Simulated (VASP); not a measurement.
These are PBE GGA, VASP's PBE PAW potentials (set 64) (plane waves; VASP) values and carry that method's errors.

A VASP calculation is set up with these files.

KPOINTS:
```
Automatic mesh
0
Gamma
4 5 1
0 0 0
```

### INCAR
```
ALGO  =  Normal
DIPOL  =  0.5 0.5 0.5
EDIFF  =  1E-6
ENCUT  =  400
GGA  =  PE
IDIPOL  =  3
ISMEAR  =  0
LASPH  =  .TRUE.
LCHARG  =  .FALSE.
LDIPOL  =  .TRUE.
LMAXMIX  =  4
LORBIT  =  11
LREAL  =  .FALSE.
LVHAR  =  .TRUE.
LWAVE  =  .FALSE.
NELM  =  100
NELMIN  =  4
PREC  =  Normal
SIGMA  =  0.05
SYSTEM  =  GaP(110) slab
```

### POSCAR
```
GaP(110) slab
30.7214030
  0.1791883261   0.0000000000   0.0000000000
  0.0000000000   0.1267052819   0.0000000000
  0.0000000000   0.0000000000   1.0000000069
Ga P
8 8
Cartesian
  0.1694797695   0.0000000000   0.7085376752
  0.0925303914   0.0633526410   0.6618112711
  0.0017420523   0.0000000000   0.5948891791
  0.0910086338   0.0633526410   0.5327666683
  0.0014144708   0.0000000000   0.4672333386
  0.0913362153   0.0633526410   0.4051108278
  0.0029362284   0.0000000000   0.3381887357
  0.0798856064   0.0633526410   0.2914623317
  0.0477007163   0.0000000000   0.6583905230
  0.1324126538   0.0633526410   0.7289930595
  0.0461399864   0.0000000000   0.5312956636
  0.1357391010   0.0633526410   0.5964085917
  0.0461449380   0.0000000000   0.4035914152
  0.1357341495   0.0633526410   0.4687043432
  0.0428184908   0.0000000000   0.2710069474
  0.1372948793   0.0633526410   0.3416094838
```

POTCAR, in this order: Ga_d P (PBE.64 set). Program: vasp_std. Read from the step before: WAVECAR.

The resulting files:

File OUTCAR:
```
 ion  position               nearest neighbor table
   1  0.946  0.000  0.709-  10 2.34  10 2.34   9 2.34
   2  0.516  0.500  0.662-   9 2.39   9 2.39  10 2.40  12 2.41
   3  0.010  0.000  0.595-  11 2.38  12 2.39  12 2.39   9 2.41
   4  0.508  0.500  0.533-  11 2.39  11 2.39  12 2.39  14 2.40
   5  0.008  0.000  0.467-  14 2.39  14 2.39  13 2.39  11 2.40
   6  0.510  0.500  0.405-  14 2.38  13 2.39  13 2.39  16 2.41
   7  0.016  0.000  0.338-  16 2.39  16 2.39  15 2.40  13 2.41
   8  0.446  0.500  0.291-  15 2.34  15 2.34  16 2.34
   9  0.266  0.000  0.658-   1 2.34   2 2.39   2 2.39   3 2.41
  10  0.739  0.500  0.729-   1 2.34   1 2.34   2 2.40
  11  0.257  0.000  0.531-   3 2.38   4 2.39   4 2.39   5 2.40
  12  0.758  0.500  0.596-   4 2.39   3 2.39   3 2.39   2 2.41
  13  0.258  0.000  0.404-   5 2.39   6 2.39   6 2.39   7 2.41
  14  0.757  0.500  0.469-   6 2.38   5 2.39   5 2.39   4 2.40
  15  0.239  0.000  0.271-   8 2.34   8 2.34   7 2.40
  16  0.766  0.500  0.342-   8 2.34   7 2.39   7 2.39   6 2.41
  LATTYP: Found a simple orthorhombic cell.
 ALAT       =     3.8925640277
 B/A-ratio  =     1.4142135468
 C/A-ratio  =     7.8923308626
 Subroutine PRICEL returns:
 Original cell was already a primitive cell.
 Subroutine GETGRP returns: Found  4 space group operations
The static configuration has the point symmetry C_1h.
...
```

OSZICAR:
```
       N       E                     dE             d eps       ncg     rms          rms(c)
DAV:   1    -0.709499211813E+02   -0.70950E+02   -0.90477E-06  1708   0.562E-02    0.233E-03
DAV:   2    -0.709499208646E+02    0.31666E-06   -0.23689E-06  1192   0.364E-02    0.103E-03
DAV:   3    -0.709499209632E+02   -0.98593E-07   -0.16666E-06   980   0.706E-03    0.111E-03
DAV:   4    -0.709499210088E+02   -0.45558E-07   -0.56924E-07   936   0.569E-03
   1 F= -.70949921E+02 E0= -.70949921E+02  d E =-.387832E-13
```

### OUTCAR
```
------------------------ aborting loop because EDIFF is reached ----------------------------------------
  FORCE on cell =-STRESS in cart. coord.  units (eV):
  Direction    XX          YY          ZZ          XY          YZ          ZX
  --------------------------------------------------------------------------------------
  Total       -1.2626418     -2.1509630     -1.1244254      0.0000000      0.0000000      0.0000000
  in kB       -3.0730044     -5.2349912     -2.7366147      0.0000000      0.0000000      0.0000000
  external PRESSURE =      -3.6815368 kB  Pullay stress =       0.0000000 kB
  volume of cell :      658.31
      direct lattice vectors                 reciprocal lattice vectors
     5.504916780  0.000000000  0.000000000     0.181655789  0.000000000  0.000000000
     0.000000000  3.892564028  0.000000000     0.000000000  0.256900077  0.000000000
     0.000000000  0.000000000 30.721403211     0.000000000  0.000000000  0.032550597
  FREE ENERGIE OF THE ION-ELECTRON SYSTEM (eV)
  ---------------------------------------------------
  free  energy   TOTEN  =       -70.9499210088 eV

  energy  without entropy=      -70.9499210088  energy(sigma->0) =      -70.94992101

 total charge

# of ion       s       p       d       tot
------------------------------------------
    1        0.928   0.718   9.988  11.635
    2        0.858   0.800  10.007  11.665
    3        0.860   0.807  10.004  11.670
    4        0.859   0.808  10.004  11.671
    5        0.859   0.808  10.004  11.671
    6        0.860   0.807  10.004  11.670
    7        0.858   0.800  10.007  11.665
    8        0.928   0.718   9.988  11.635
    9        1.026   1.502   0.000   2.528
   10        1.069   1.421   0.000   2.490
   11        1.023   1.501   0.000   2.525
   12        1.025   1.497   0.000   2.522
   13        1.025   1.497   0.000   2.522
   14        1.023   1.501   0.000   2.525
   15        1.069   1.421   0.000   2.490
   16        1.026   1.502   0.000   2.528
--------------------------------------------------
tot         15.295  18.111  80.006 113.412
```
(Selected blocks of OUTCAR.)

The run did not end as a converged relaxation.

The cell is a thin slab with vacuum, built from GaP (zinc blende): (110) face.
